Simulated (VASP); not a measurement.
Level of theory: PBEsol GGA, VASP's PBE PAW potentials (set 64) (plane waves; VASP).

A VASP calculation is set up with these files.

**INCAR**
```
ALGO=Normal
EDIFF=1E-6
EDIFFG=-0.02
ENCUT=500
GGA=PS
IBRION=2
ISIF=3
ISMEAR=0
LASPH=.TRUE.
LCHARG=.FALSE.
LMAXMIX=4
LREAL=.FALSE.
LWAVE=.FALSE.
NELM=100
NSW=40
PREC=Accurate
PSTRESS=50
SIGMA=0.05
SYSTEM=PbTe
```

### POSCAR
```
PbTe
1.0
  0.0000000000   3.1252636919   3.1252636919
  3.1252636919   0.0000000000   3.1252636919
  3.1252636919   3.1252636919   0.0000000000
Te Pb
1 1
direct
  0.5000000000   0.5000000000   0.5000000000
  0.0000000000   0.0000000000   0.0000000000
```

### KPOINTS
```
K-points
0
G
  7 7 7
0 0 0
```

POTCAR, in this order: Te Pb_d (PBE.64 set). Program: vasp_std.

Q: Predict the energy per atom (σ→0), without the pressure–volume term.

A: 
- energy per atom (σ→0): -4.089 eV/atom

File OSZICAR:
```
...
DAV:   6    -0.818313627877E+01    0.82139E-01   -0.18014E-01   782   0.418E+00    0.277E+00
DAV:   7    -0.817766086115E+01    0.54754E-02   -0.67029E-02   704   0.180E+00    0.877E-01
DAV:   8    -0.817731614152E+01    0.34472E-03   -0.84679E-03   686   0.109E+00    0.172E-01
DAV:   9    -0.817735184810E+01   -0.35707E-04   -0.63336E-04   726   0.323E-01    0.306E-02
DAV:  10    -0.817734582228E+01    0.60258E-05   -0.69047E-05   718   0.944E-02    0.167E-02
DAV:  11    -0.817734770244E+01   -0.18802E-05   -0.29655E-05   690   0.575E-02    0.216E-02
DAV:  12    -0.817734712718E+01    0.57526E-06   -0.26285E-06   554   0.139E-02
   1 F= -.62721083E+01 E0= -.62721083E+01  d E =-.627211E+01
```

The compound is PbTe in the rock salt structure. It was relaxed first under an external pressure of 5 GPa. With PSTRESS set, F and E0 in the last line of OSZICAR include the pressure–volume term, so they are enthalpies of the cell; its energy without that term stands in the last DAV line.
